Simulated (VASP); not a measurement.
Input:

```yaml
crystal:
  lattice:
    - [3.32087, 0.00000, 0.00000]
    - [-1.66044, 2.87596, 0.00000]
    - [0.00000, 0.00000, 19.27610]
  atoms:
    - { symbol: Mo, position: [0.66667, 0.33333, 0.50000] }
    - { symbol: Se, position: [0.33333, 0.66667, 0.41409] }
    - { symbol: Se, position: [0.33333, 0.66667, 0.58591] }
```

The numbers are results of r2SCAN meta-GGA, VASP's PBE PAW potentials (set 64) (plane waves; VASP), not measurements. Numerical set-up: 400 eV cut-off, 9×9×1 Γ-centred mesh, tetrahedra with Blöchl corrections, potentials Mo_sv Se.

The cell holds a wide vacuum, so values per volume refer to the whole cell.

Question: Estimate the energy per atom (σ→0), band gap (over mesh and band path) with the smallest direct gap where there is one.

Answer: 
```yaml
band gap (over mesh and band path): 1.52 eV
smallest direct gap (over mesh and band path): 1.52 eV
energy per atom (σ→0): -18.967 eV/atom
```

The cell is a sheet with vacuum, built from a generated structure.
